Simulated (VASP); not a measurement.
Computed with PBE GGA, VASP's PBE PAW potentials (set 64) (plane waves; VASP).

A VASP calculation is set up with these files.

**KPOINTS**
```
kpoints
0
gamma
8 8 8
0 0 0
```

**INCAR**
```
NELM = 100   ! most electronic steps
LCHARG = .False.
LREAL = .False.
SIGMA = 0.01   ! width (eV)
PREC = Accurate
ISMEAR = 0   ! Gaussian
EDIFF = 1E-8
LEPSILON = .True.
SYSTEM = Si
ALGO = Normal   ! blocked Davidson
GGA = PE
ENCUT = 400   ! plane-wave cut-off (eV)
LWAVE = .False.
LASPH = .True.   ! aspherical one-centre terms
```

### POSCAR
```
Si
1
    0.0000000000     2.7701876446     2.7701876446
    2.7701876446     0.0000000000     2.7701876446
    2.7701876446     2.7701876446     0.0000000000
Si
2
Direct
  0.0000000000   0.0000000000   0.0000000000
  0.2500000000   0.2500000000   0.2500000000
```

POTCAR, in this order: Si (PBE.64 set). Program: vasp_std.

The resulting files:

File OSZICAR:
```
...
 Linear response G [H, r] |phi>, progress :
  Direction:   3
       N       E                     dE             d eps       ncg     rms
RMM:   1    -0.224046947492E+02   -0.22405E+02    0.99258E+01  1066   0.468E+01
RMM:   2    -0.185678847762E+02    0.38368E+01   -0.24798E+00   742   0.114E+01
RMM:   3    -0.185669127591E+02    0.97202E-03   -0.89197E-02   747   0.192E+00
RMM:   4    -0.185653857059E+02    0.15271E-02   -0.30733E-03   769   0.350E-01
RMM:   5    -0.185653298600E+02    0.55846E-04   -0.12782E-04   778   0.672E-02
RMM:   6    -0.185653280236E+02    0.18364E-05   -0.57028E-06   804   0.139E-02
RMM:   7    -0.185653279023E+02    0.12128E-06    0.65619E-07   801   0.295E-03
RMM:   8    -0.185653278911E+02    0.11203E-07    0.18744E-06   740   0.705E-04
RMM:   9    -0.185653278706E+02    0.20469E-07    0.16406E-06   623   0.243E-04
RMM:  10    -0.185653278586E+02    0.12025E-07   -0.75383E-07   469   0.146E-04
RMM:  11    -0.185653278618E+02   -0.32152E-08    0.21266E-06   348   0.135E-04
RMM:  12    -0.185653278620E+02   -0.19491E-09   -0.43622E-07   253   0.134E-04
RMM:  13    -0.185653278672E+02   -0.52182E-08    0.14723E-07   179   0.133E-04
 Linear response to external field (no local field effect), progress :
  Direction:   1
       N       E                     dE             d eps       ncg     rms          rms(c)
RMM:   1    -0.202425170702E+01   -0.20243E+01   -0.10324E+01   956   0.518E+00
RMM:   2    -0.208337785662E+01   -0.59126E-01   -0.25275E-02   743   0.103E+00
RMM:   3    -0.208389307743E+01   -0.51522E-03   -0.54738E-04   732   0.118E-01
RMM:   4    -0.208390371463E+01   -0.10637E-04   -0.15861E-05   758   0.190E-02
RMM:   5    -0.208390404895E+01   -0.33432E-06   -0.59873E-07   752   0.295E-03
RMM:   6    -0.208390405900E+01   -0.10053E-07   -0.40169E-08   720   0.518E-04
RMM:   7    -0.208390405844E+01    0.56577E-09   -0.35690E-09   552   0.105E-04
 Linear response to external field (no local field effect), progress :
  Direction:   2
       N       E                     dE             d eps       ncg     rms          rms(c)
RMM:   1    -0.204113616805E+01   -0.20411E+01   -0.10307E+01   946   0.522E+00
RMM:   2    -0.210507227698E+01   -0.63936E-01   -0.25051E-02   740   0.101E+00
RMM:   3    -0.210557493087E+01   -0.50265E-03   -0.53228E-04   732   0.115E-01
RMM:   4    -0.210558539893E+01   -0.10468E-04   -0.15439E-05   760   0.184E-02
RMM:   5    -0.210558573665E+01   -0.33772E-06   -0.55963E-07   748   0.287E-03
RMM:   6    -0.210558574830E+01   -0.11654E-07   -0.34651E-08   709   0.501E-04
RMM:   7    -0.210558574808E+01    0.22429E-09   -0.31066E-09   546   0.104E-04
 Linear response to external field (no local field effect), progress :
  Direction:   3
       N       E                     dE             d eps       ncg     rms          rms(c)
RMM:   1    -0.748737366131E+00   -0.74874E+00   -0.38116E+00   940   0.360E+00
RMM:   2    -0.769371348859E+00   -0.20634E-01   -0.11038E-02   728   0.744E-01
RMM:   3    -0.769581141295E+00   -0.20979E-03   -0.20297E-04   728   0.867E-02
RMM:   4    -0.769584563580E+00   -0.34223E-05   -0.52558E-06   750   0.131E-02
RMM:   5    -0.769584665884E+00   -0.10230E-06   -0.17853E-07   743   0.197E-03
RMM:   6    -0.769584669058E+00   -0.31741E-08   -0.76792E-09   709   0.341E-04
 Linear response to external field, progress :
  Direction:   1
       N       E                     dE             d eps       ncg     rms          rms(c)
RMM:   1    -0.160591537805E+01   -0.16059E+01   -0.81594E+00  1907   0.464E+00
RMM:   2    -0.165258288856E+01   -0.46668E-01   -0.20528E-02  1499   0.919E-01    0.167E+00
RMM:   3    -0.161621435212E+01    0.36369E-01   -0.31792E-02  1469   0.997E-01    0.948E-01
RMM:   4    -0.167750899911E+01   -0.61295E-01   -0.37104E-02  1475   0.114E+00    0.175E-01
RMM:   5    -0.169923981327E+01   -0.21731E-01   -0.14289E-03  1481   0.296E-01    0.360E-02
RMM:   6    -0.170058148394E+01   -0.13417E-02   -0.38099E-05  1537   0.468E-02    0.181E-02
RMM:   7    -0.170160818783E+01   -0.10267E-02   -0.15644E-05  1484   0.306E-02    0.196E-03
RMM:   8    -0.170167818861E+01   -0.70001E-04   -0.36184E-07  1601   0.393E-03    0.659E-04
RMM:   9    -0.170167843452E+01   -0.24590E-06   -0.63734E-08  1523   0.194E-03    0.271E-04
RMM:  10    -0.170167992957E+01   -0.14951E-05    0.44864E-08  1498   0.359E-04    0.640E-05
RMM:  11    -0.170167926962E+01    0.65995E-06    0.38310E-08  1026   0.653E-05    0.157E-05
RMM:  12    -0.170167984786E+01   -0.57824E-06   -0.16328E-08   622   0.486E-05    0.277E-06
 Linear response to external field, progress :
  Direction:   2
       N       E                     dE             d eps       ncg     rms          rms(c)
RMM:   1    -0.160411349163E+01   -0.16041E+01   -0.81414E+00  1915   0.468E+00
RMM:   2    -0.165260332235E+01   -0.48490E-01   -0.20267E-02  1499   0.925E-01    0.167E+00
RMM:   3    -0.161621649840E+01    0.36387E-01   -0.31752E-02  1469   0.997E-01    0.948E-01
RMM:   4    -0.167752959158E+01   -0.61313E-01   -0.37170E-02  1473   0.114E+00    0.175E-01
RMM:   5    -0.169923325925E+01   -0.21704E-01   -0.14331E-03  1481   0.297E-01    0.360E-02
RMM:   6    -0.170058327790E+01   -0.13500E-02   -0.38543E-05  1535   0.469E-02    0.182E-02
RMM:   7    -0.170160715442E+01   -0.10239E-02   -0.15753E-05  1485   0.307E-02    0.197E-03
RMM:   8    -0.170167825109E+01   -0.71097E-04   -0.36976E-07  1599   0.396E-03    0.663E-04
RMM:   9    -0.170167839432E+01   -0.14323E-06   -0.75886E-08  1527   0.195E-03    0.272E-04
RMM:  10    -0.170167988917E+01   -0.14949E-05   -0.36960E-08  1489   0.360E-04    0.638E-05
RMM:  11    -0.170167925796E+01    0.63121E-06   -0.16212E-07  1033   0.666E-05    0.157E-05
RMM:  12    -0.170167983612E+01   -0.57815E-06   -0.54690E-08   627   0.498E-05    0.271E-06
 Linear response to external field, progress :
  Direction:   3
       N       E                     dE             d eps       ncg     rms          rms(c)
RMM:   1    -0.160409637178E+01   -0.16041E+01   -0.81412E+00  1917   0.468E+00
RMM:   2    -0.165260408282E+01   -0.48508E-01   -0.20256E-02  1499   0.926E-01    0.167E+00
RMM:   3    -0.161621660675E+01    0.36387E-01   -0.31751E-02  1469   0.997E-01    0.948E-01
RMM:   4    -0.167753034567E+01   -0.61314E-01   -0.37173E-02  1473   0.114E+00    0.175E-01
RMM:   5    -0.169923318177E+01   -0.21703E-01   -0.14333E-03  1482   0.297E-01    0.360E-02
RMM:   6    -0.170058335737E+01   -0.13502E-02   -0.38563E-05  1533   0.469E-02    0.182E-02
RMM:   7    -0.170160709030E+01   -0.10237E-02   -0.15757E-05  1486   0.307E-02    0.197E-03
RMM:   8    -0.170167824469E+01   -0.71154E-04   -0.36786E-07  1604   0.396E-03    0.664E-04
RMM:   9    -0.170167837940E+01   -0.13471E-06   -0.52949E-08  1527   0.195E-03    0.272E-04
RMM:  10    -0.170167987238E+01   -0.14930E-05    0.99381E-08  1501   0.360E-04    0.638E-05
RMM:  11    -0.170167921015E+01    0.66224E-06    0.66465E-08  1041   0.666E-05    0.157E-05
RMM:  12    -0.170167978924E+01   -0.57909E-06    0.11688E-08   627   0.498E-05    0.272E-06
```

### OUTCAR
```
------------------------ aborting loop because EDIFF is reached ----------------------------------------

 HEAD OF MICROSCOPIC STATIC DIELECTRIC TENSOR (INDEPENDENT PARTICLE, excluding Hartree and local field effects)
 ------------------------------------------------------
          15.070768     0.000000    -0.000000
          -0.000000    15.070768     0.000000
           0.000000     0.000000    15.070768
 ------------------------------------------------------

 MACROSCOPIC STATIC DIELECTRIC TENSOR (including local field effects in DFT)
 ------------------------------------------------------
          14.457780    -0.000000     0.000000
          -0.000000    14.457780     0.000000
           0.000000     0.000000    14.457780
 ------------------------------------------------------

 PIEZOELECTRIC TENSOR (including local field effects)  for field in x, y, z        (e  Angst)
          XX          YY          ZZ          XY          YZ          ZX
  --------------------------------------------------------------------------------
  x     0.00000     0.00000     0.00000     0.00000    -0.00000     0.00000
  y     0.00000     0.00000     0.00000     0.00000     0.00000    -0.00000
  z     0.00000     0.00000     0.00000     0.00000     0.00000     0.00000

 PIEZOELECTRIC TENSOR (including local field effects)  for field in x, y, z        (C/m^2)
          XX          YY          ZZ          XY          YZ          ZX
  --------------------------------------------------------------------------------
  x     0.00000     0.00000     0.00000     0.00000    -0.00000     0.00000
  y     0.00000     0.00000     0.00000     0.00000     0.00000    -0.00000
  z     0.00000     0.00000     0.00000     0.00000     0.00000     0.00000

 BORN EFFECTIVE CHARGES (including local field effects) (in |e|, cummulative output)
 ---------------------------------------------------------------------------------
 ion    1
    1     0.00000     0.00000     0.00000
    2     0.00000     0.00000    -0.00000
    3     0.00000    -0.00000     0.00000
 ion    2
    1     0.00000    -0.00000    -0.00000
    2     0.00000     0.00000     0.00000
    3    -0.00000     0.00000     0.00000
```
(Selected blocks of OUTCAR.)

### OUTCAR
```
 val. band max:        5.2369453393   @ k =   0.0000   0.0000   0.0000

 cond. band min:       5.9470002499   @ k =   0.3750   0.3750   0.0000


 Fermi energy:         5.2906204556

 k-point     1 :       0.0000    0.0000    0.0000
  band No.  band energies     occupation
      1      -6.3189      2.00000
      2       5.2369      2.00000
      3       5.2369      2.00000
      4       5.2369      2.00000
      5       7.7758      0.00000
      6       7.7758      0.00000
      7       7.7758      0.00000
      8       7.9328      0.00000

 k-point     2 :       0.1250    0.0000    0.0000
  band No.  band energies     occupation
      1      -6.1252      2.00000
      2       3.6522      2.00000
      3       4.9654      2.00000
      4       4.9654      2.00000
      5       7.5499      0.00000
      6       8.1756      0.00000
      7       8.1756      0.00000
      8       9.4526      0.00000

 k-point     3 :       0.2500    0.0000    0.0000
  band No.  band energies     occupation
      1      -5.5613      2.00000
      2       1.4152      2.00000
      3       4.5164      2.00000
      4       4.5164      2.00000
      5       7.0583      0.00000
      6       8.6927      0.00000
      7       8.6927      0.00000
      8      11.6740      0.00000

 k-point     4 :       0.3750    0.0000    0.0000
  band No.  band energies     occupation
      1      -4.7217      2.00000
      2      -0.5044      2.00000
      3       4.2010      2.00000
      4       4.2010      2.00000
      5       6.6946      0.00000
      6       8.6883      0.00000
      7       8.6883      0.00000
      8      12.9754      0.00000

 k-point     5 :       0.5000    0.0000    0.0000
  band No.  band energies     occupation
      1      -4.1355      2.00000
      2      -1.4588      2.00000
      3       4.0924      2.00000
      4       4.0924      2.00000
      5       6.5669      0.00000
      6       8.5986      0.00000
      7       8.5986      0.00000
...
```

The dielectric response may not be converged in the k-mesh; for small gaps it tends to come out too large.

The compound is Si in the diamond structure. This cell is one point of a volume scan, at 1.04 of the reference volume.
